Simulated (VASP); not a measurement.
# KAgCl2 (CuAu-ordered zincblende type (invented)) (P-4m2) in VASP: single point with PBE

Aim: the single point of KAgCl2 (CuAu-ordered zincblende type (invented)) with PBE.

Everything below comes from runs of VASP 6.6.1. Logs are shortened: lines on timing, memory, paths and dates and some standing lists are left out, and cuts for length are marked.

### 1 The cell of the first run

Symmetry: P-4m2, No. 115, tetragonal system. The conventional cell has a = 5.242 Å, b = 5.242 Å, c = 4.200 Å, α = 90.00°, β = 90.00°, γ = 90.00°. K (site symmetry -4m2) has 8 Cl at 3.17 to 3.57 Å and 2 K at 4.20 Å within 4.2 Å. Ag (site symmetry -4m2) has 4 Cl at 2.64 Å within 3.5 Å. Cl (site symmetry 2mm) has 2 Ag at 2.64 Å and 2 K at 3.17 Å within 3.5 Å.

### 2 Single point, PBE

Input file INCAR:

```
  PREC = Accurate
  ENCUT = 520
  EDIFF = 1E-7
  ISMEAR = 0
  SIGMA = 0.01
  LREAL = False
  LASPH = True
  NELM = 100
  ALGO = Normal
  ISIF = 2
  LWAVE = False
  LCHARG = True
  GGA = PE
  LELF = True
  LVHAR = True
  NBANDS = 25
```

Input file KPOINTS:

```
Automatic mesh
0
Gamma
  6 6 6
```

Input file POSCAR:

```
KAgCl2
1.0
    5.2424796907      0.0000000000      0.0000000000
    0.0000000000      5.2424796907      0.0000000000
    0.0000000000      0.0000000000      4.1997537413
K Ag Cl
1 1 2
Direct
    0.0000000000      0.0000000000      0.0000000000
    0.5000000000      0.5000000000      0.5000000000
    0.0000000000      0.5000000000      0.4240228384
    0.5000000000      0.0000000000      0.5759771616
```

Potentials or basis: VASP PAW PBE potentials, release 64 (K_sv, Ag, Cl).

Launch:

```
cat potpaw_PBE.64/K_sv/POTCAR potpaw_PBE.64/Ag/POTCAR potpaw_PBE.64/Cl/POTCAR > POTCAR
mpirun -np 1 vasp_std > vasp.out
```

OUTCAR:

```text
PREC = Accurate
   ENCUT = 520
   EDIFF = 1E-7
   ISMEAR = 0
   LREAL = False
   LASPH = True
   NELM = 100
   ISIF = 2
   GGA = PE

 ion  position               nearest neighbor table
   1  0.000  0.000  0.000-   3 3.17   4 3.17   3 3.17   4 3.17
   2  0.500  0.500  0.500-   3 2.64   4 2.64   4 2.64   3 2.64
   3  0.000  0.500  0.424-   2 2.64   2 2.64   1 3.17   1 3.17
   4  0.500  0.000  0.576-   2 2.64   2 2.64   1 3.17   1 3.17

  LATTYP: Found a simple tetragonal cell.
 ALAT       =     5.2424796907
 C/A-ratio  =     0.8011006220

  Lattice vectors:

 A1 = (   5.2424796907,   0.0000000000,   0.0000000000)
 A2 = (   0.0000000000,   5.2424796907,   0.0000000000)
 A3 = (   0.0000000000,   0.0000000000,   4.1997537413)

Analysis of symmetry for initial positions (statically):
=====================================================================
 Subroutine PRICEL returns:
 Original cell was already a primitive cell.

 Routine SETGRP: Setting up the symmetry group for a
 simple tetragonal supercell.

 Subroutine GETGRP returns: Found  8 space group operations
 (whereof  8 operations were pure point group operations)
 out of a pool of 16 trial point group operations.

The static configuration has the point symmetry D_2d.

Analysis of symmetry for dynamics (positions and initial velocities):
=====================================================================
 Subroutine PRICEL returns:
 Original cell was already a primitive cell.

 Routine SETGRP: Setting up the symmetry group for a
 simple tetragonal supercell.

 Subroutine GETGRP returns: Found  8 space group operations
 (whereof  8 operations were pure point group operations)
 out of a pool of 16 trial point group operations.

The dynamic configuration has the point symmetry D_2d.

 Subroutine INISYM returns: Found  8 space group operations
 (whereof  8 operations are pure point group operations),
 and found     1 'primitive' translations

----------------------------------------------------------------------------------------

                                     Primitive cell

  volume of cell :     115.4243

  direct lattice vectors                    reciprocal lattice vectors
     5.242479691  0.000000000  0.000000000     0.190749428  0.000000000  0.000000000
     0.000000000  5.242479691  0.000000000     0.000000000  0.190749428  0.000000000
     0.000000000  0.000000000  4.199753741     0.000000000  0.000000000  0.238109199

  length of vectors
     5.242479691  5.242479691  4.199753741     0.190749428  0.190749428  0.238109199

  position of ions in fractional coordinates (direct lattice)
     0.000000000  0.000000000  0.000000000
     0.500000000  0.500000000  0.500000000
     0.000000000  0.500000000  0.424022838
     0.500000000  0.000000000  0.575977162

  ion indices of the primitive-cell ions
   primitive index   ion index
                 1           1
                 2           2
                 3           3
                 4           4

----------------------------------------------------------------------------------------

 KPOINTS: Automatic mesh

Automatic generation of k-mesh.
 Grid dimensions read from file:
 generate k-points for:    6    6    6

 Generating k-lattice:

  Cartesian coordinates                     Fractional coordinates (reciprocal lattice)
     0.031791571  0.000000000  0.000000000     0.166666667  0.000000000  0.000000000
     0.000000000  0.031791571  0.000000000     0.000000000  0.166666667  0.000000000
     0.000000000  0.000000000  0.039684867     0.000000000  0.000000000  0.166666667

  Length of vectors
     0.031791571  0.031791571  0.039684867

  Shift w.r.t. Gamma in fractional coordinates (k-lattice)
     0.000000000  0.000000000  0.000000000

 Subroutine IBZKPT returns following result:
 ===========================================

 Found     40 irreducible k-points:

 Following reciprocal coordinates:
            Coordinates               Weight
  0.000000  0.000000  0.000000      1.000000
  0.166667  0.000000  0.000000      4.000000
  0.333333  0.000000  0.000000      4.000000
  0.500000  0.000000  0.000000      2.000000
  0.166667  0.166667  0.000000      4.000000
  0.333333  0.166667  0.000000      8.000000
[... 16 lines left out ...]
  0.333333  0.000000  0.333333      8.000000
  0.500000  0.000000  0.333333      4.000000
 [... further k-points ...]
   k-points           NKPTS =     40   k-points in BZ     NKDIM =     40   number of bands    NBANDS=     25
   number of dos      NEDOS =    301   number of ions     NIONS =      4
   total plane-waves  NPLWV =  51200
   dimension x,y,z NGX =    40 NGY =   40 NGZ =   32
   dimension x,y,z NGXF=    80 NGYF=   80 NGZF=   64
   ions per type =               1   1   2
   NGX,Y,Z   is equivalent  to a cutoff of  12.68, 12.68, 12.67 a.u.
   NGXF,Y,Z  is equivalent  to a cutoff of  25.37, 25.37, 25.33 a.u.
 SYSTEM =  unknown system
   PREC   = accura    normal or accurate (medium, high low for compatibility)
   ISTART =      0    job   : 0-new  1-cont  2-samecut
   ICHARG =      2    charge: 1-file 2-atom 10-const
   ISPIN  =      1    spin polarized calculation?
   LNONCOLLINEAR =      F non collinear calculations
   LSORBIT =      F    spin-orbit coupling
   LASPH  =      T    aspherical Exc in radial PAW
   ENCUT  =  520.0 eV  38.22 Ry    6.18 a.u.   9.75  9.75  7.81*2*pi/ulx,y,z
   NELM   =    100;   NELMIN=  2; NELMDL= -5     # of ELM steps
   EDIFF  = 0.1E-06   stopping-criterion for ELM
   LREAL  =      F    real-space projection
   EDIFFG = 0.1E-05   stopping-criterion for IOM
   NSW    =      0    number of steps for IOM
   IBRION =     -1    ionic relax: 0-MD 1-quasi-New 2-CG
   NFREE  =      0    steps in history (QN), initial steepest desc. (CG)
   ISIF   =      2    stress and relaxation
   ISYM   =      2    0-nonsym 1-usesym 2-fastsym
   POTIM  = 0.5000    time-step for ionic-motion
   TEBEG  =    0.0;   TEEND  =   0.0 temperature during run
   PSTRESS=    0.0 pullay stress
   NELECT =      34.0000    total number of electrons
   NUPDOWN=      -1.0000    fix difference up-down
   EMIN   =  10.00;   EMAX   =-10.00  energy-range for DOS
   EFERMI =   0.00;   METHOD = LEGACY
   ISMEAR =     0;   SIGMA  =   0.01  broadening in eV -4-tet -1-fermi 0-gaus
   EFERMI_NEDOS =   21; number of points for ismear=-14 and -15
   IALGO  =     38    algorithm
   IMIX   =      4    mixing-type and parameters
     AMIX     =   0.40;   BMIX     =  1.00
     AMIX_MAG =   1.60;   BMIX_MAG =  1.00
  volume/ion in A,a.u.               =      28.86       194.73
  Fermi-wavevector in a.u.,A,eV,Ry     =   1.089270  2.058421 16.143423  1.186508
  Thomas-Fermi vector in A             =   2.225469
   LORBIT       =      0    0 simple, 1 ext, 2 COOP (PROOUT), +10 PAW based schemes
   GGA     = PE    functional components
   LHFCALC =     F    Hartree Fock is set to
   AEXX    =    0.0000 exact exchange contribution
   IVDW    =     0    specifies the selected vdW correction
   LEPSILON=     F    determine dielectric tensor
   LRPA    =     F    only Hartree local field effects (RPA)
 non-spin polarized calculation
 Gauss-broadening in eV      SIGMA  =   0.01
  energy-cutoff  :      520.00
  volume of cell :      115.42
 maximum number of plane-waves:      3132
 NGX is ok and might be reduce to    40
   NGX = 19   NGY = 19   NGZ = 15

 number of electron      34.0000001 magnetization

 Free energy of the ion-electron system (eV)
  ---------------------------------------------------
  ext. energy  EPLUGINS =         0.00000000
  ---------------------------------------------------
  free energy    TOTEN  =       -12.13268092 eV

  energy without entropy =      -12.13268092  energy(sigma->0) =      -12.13268092

 E-fermi :   1.4407     XC(G=0):  -8.0882

 val. band max:        1.3963048922   @ k =   0.5000   0.5000   0.0000
 cond. band min:       2.1029825146   @ k =   0.0000   0.0000   0.0000
 fundamental gap:      0.7066776223
 Fermi energy:         1.4406939829

 k-point     1 :       0.0000    0.0000    0.0000
  band No.  band energies     occupation
      1     -28.1942      2.00000
      2     -13.4909      2.00000
      3     -13.1767      2.00000
      4     -11.6976      2.00000
      5     -11.6976      2.00000
      6     -11.6310      2.00000
[... 17 lines left out ...]
     24       9.0207      0.00000
     25       9.9992      0.00000

 k-point     2 :       0.1667    0.0000    0.0000
  band No.  band energies     occupation
      1     -28.1941      2.00000
      2     -13.4733      2.00000
      3     -13.2000      2.00000
      4     -11.6972      2.00000
      5     -11.6726      2.00000
      6     -11.6264      2.00000
[... 17 lines left out ...]
     24       9.2542      0.00000
     25       9.6237      0.00000

 k-point     3 :       0.3333    0.0000    0.0000
  band No.  band energies     occupation
      1     -28.1938      2.00000
      2     -13.4362      2.00000
      3     -13.2457      2.00000
      4     -11.6964      2.00000
      5     -11.6437      2.00000
      6     -11.5986      2.00000
[... 17 lines left out ...]
     24       9.2294      0.00000
     25       9.5988      0.00000

 k-point     4 :       0.5000    0.0000    0.0000
  band No.  band energies     occupation
      1     -28.1937      2.00000
      2     -13.4159      2.00000
      3     -13.2689      2.00000
      4     -11.6959      2.00000
      5     -11.6391      2.00000
      6     -11.5759      2.00000
[... 17 lines left out ...]
     24       9.3047      0.00000
     25       9.8666      0.00000
[... 477 lines left out ...]
 k-point    22 :       0.1667    0.0000    0.3333
  band No.  band energies     occupation
      1     -28.1894      2.00000
      2     -13.4826      2.00000
      3     -13.1500      2.00000
      4     -11.6836      2.00000
      5     -11.6813      2.00000
      6     -11.6248      2.00000
[... 17 lines left out ...]
     24       9.1288      0.00000
     25       9.7588      0.00000

 k-point    23 :       0.3333    0.0000    0.3333
  band No.  band energies     occupation
      1     -28.1892      2.00000
      2     -13.4035      2.00000
      3     -13.2050      2.00000
      4     -11.6806      2.00000
      5     -11.6800      2.00000
      6     -11.6326      2.00000
[... 17 lines left out ...]
     24       9.1072      0.00000
     25       9.4757      0.00000

 k-point    24 :       0.5000    0.0000    0.3333
  band No.  band energies     occupation
      1     -28.1891      2.00000
      2     -13.3289      2.00000
      3     -13.2674      2.00000
      4     -11.6802      2.00000
      5     -11.6717      2.00000
      6     -11.6427      2.00000
[... 17 lines left out ...]
     24       9.0463      0.00000
     25       9.1432      0.00000

 [... further k-points ...]

------------------------ aborting loop because EDIFF is reached ----------------------------------------

  FORCE on cell =-STRESS in cart. coord.  units (eV):
  Direction    XX          YY          ZZ          XY          YZ          ZX
  --------------------------------------------------------------------------------------
  -------------------------------------------------------------------------------------
  Total       -0.0432391     -0.0432391     -0.0094231      0.0000000      0.0000000      0.0000000
  in kB       -0.6001911     -0.6001911     -0.1308001      0.0000000      0.0000000      0.0000000
  external PRESSURE =      -0.4437274 kB  Pullay stress =       0.0000000 kB

 VOLUME and BASIS-vectors are now :
 -----------------------------------------------------------------------------
  energy-cutoff  :      520.00
  volume of cell :      115.42
      direct lattice vectors                 reciprocal lattice vectors
     5.242479691  0.000000000  0.000000000     0.190749428  0.000000000  0.000000000
     0.000000000  5.242479691  0.000000000     0.000000000  0.190749428  0.000000000
     0.000000000  0.000000000  4.199753741     0.000000000  0.000000000  0.238109199

 POSITION                                       TOTAL-FORCE (eV/Angst)
 -----------------------------------------------------------------------------------
      0.00000      0.00000      0.00000         0.000000     -0.000000      0.000000
      2.62124      2.62124      2.09988         0.000000      0.000000      0.000000
      0.00000      2.62124      1.78079        -0.000000     -0.000000      0.004550
      2.62124      0.00000      2.41896         0.000000     -0.000000     -0.004550
 -----------------------------------------------------------------------------------
    total drift:                               -0.000000      0.000000     -0.000000

  FREE ENERGIE OF THE ION-ELECTRON SYSTEM (eV)
  ---------------------------------------------------
  free  energy   TOTEN  =       -12.1326809161 eV

  energy  without entropy=      -12.1326809161  energy(sigma->0) =      -12.13268092
```

Wall time 1.8 min (1 thread of Intel Xeon Platinum 8488C (Sapphire Rapids), shared host); peak memory 0.28 GiB.

What came out:

```yaml
Free_energy: -12.1327 eV
Pressure: 0.0 GPa
Largest_force: 0.005 eV/Å
Band_gap_on_the_k_mesh: 0.71 eV, indirect (least direct gap 2.89 eV)
```

Forces on the atoms (eV/Å):
```
K    0.000  0.000  0.000
Ag   0.000  0.000  0.000
Cl   0.000  0.000  0.005
Cl   0.000  0.000 -0.005
```

Levels at points of the mesh, in eV from the valence-band top:
| k point | band 13 | band 14 | band 15 | band 16 | band 17 | band 18 | band 19 | band 20 | band 21 | band 22 |
| --- | --- | --- | --- | --- | --- | --- | --- | --- | --- | --- |
| (0.00, 0.00, 0.00) | -3.00 | -2.25 | -2.25 | -2.22 | -2.18 | 0.71 | 4.28 | 5.82 | 6.01 | 6.70 |
| (0.50, 0.00, 0.00) | -2.73 | -2.49 | -1.99 | -1.92 | -1.70 | 3.14 | 4.66 | 5.72 | 6.39 | 6.47 |
| (0.50, 0.50, 0.00) | -2.15 | -2.10 | -1.94 | -1.94 | 0.00 | 4.53 | 4.93 | 4.93 | 6.68 | 7.21 |
| (0.00, 0.00, 0.50) | -2.99 | -2.55 | -2.55 | -2.25 | -2.25 | 2.28 | 4.19 | 6.34 | 7.23 | 7.23 |
| (0.50, 0.00, 0.50) | -2.72 | -2.62 | -2.25 | -2.03 | -1.45 | 3.24 | 4.86 | 6.01 | 6.35 | 7.12 |
| (0.50, 0.50, 0.50) | -2.19 | -2.19 | -2.11 | -1.97 | -0.16 | 2.93 | 5.81 | 5.86 | 5.86 | 6.11 |

A k mesh can miss the band edges. PBE gaps usually lie below the measured ones, often by a third to a half.
